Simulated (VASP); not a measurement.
All values below come from TPSS meta-GGA, VASP's PBE PAW potentials (set 64) (plane waves; VASP).

Input for VASP

KPOINTS:
```
Automatic mesh
0
Gamma
7 7 7
0 0 0
```

**INCAR**
```
ALGO  =  Normal
EDIFF  =  1E-6
EDIFFG  =  -0.01
ENCUT  =  520
IBRION  =  2
ISIF  =  3
ISMEAR  =  0
LASPH  =  .TRUE.
LCHARG  =  .FALSE.
LMAXMIX  =  4
LMIXTAU  =  .TRUE.
LREAL  =  .FALSE.
LWAVE  =  .FALSE.
METAGGA  =  TPSS
NELM  =  100
NSW  =  60
PREC  =  Accurate
SIGMA  =  0.05
SYSTEM  =  InP
```

File POSCAR:
```
InP
1.0
  0.0000000000   2.9732140352   2.9732140352
  2.9732140352   0.0000000000   2.9732140352
  2.9732140352   2.9732140352   0.0000000000
In P
1 1
Direct
  0.0000000000   0.0000000000   0.0000000000
  0.2500000000   0.2500000000   0.2500000000
```

POTCAR, in this order: In_d P (PBE.64 set). Program: vasp_std.

Unless said otherwise, spin-orbit coupling is left out, though it shifts the bands of the heavy elements here.

Q: Estimate the energy per atom (σ→0) and band gap (on the k-mesh).

A: 
```json
{
 "energy per atom (σ→0)": "-10633 meV/atom",
 "band gap (on the k-mesh)": "0.61 eV"
}
```

File OSZICAR:
```
...
   3 F= -.21266705E+02 E0= -.21266705E+02  d E =-.228307E-04
       N       E                     dE             d eps       ncg     rms          rms(c)
DAV:   1    -0.212667240876E+02   -0.19047E-04   -0.41079E-04   660   0.449E-01    0.245E-02
DAV:   2    -0.212667136118E+02    0.10476E-04   -0.28137E-05   635   0.139E-01    0.915E-03
DAV:   3    -0.212667113155E+02    0.22963E-05   -0.67583E-06   515   0.621E-02    0.235E-03
DAV:   4    -0.212667097945E+02    0.15210E-05   -0.10939E-06   343   0.967E-03    0.124E-03
DAV:   5    -0.212667098072E+02   -0.12706E-07   -0.17563E-07   260   0.656E-03
   4 F= -.21266710E+02 E0= -.21266710E+02  d E =-.274911E-04
```

The compound is InP in the zinc blende structure. This run relaxes it. Symmetry was kept, so distortions that lower it aren't found. The start is the result of an earlier pass.
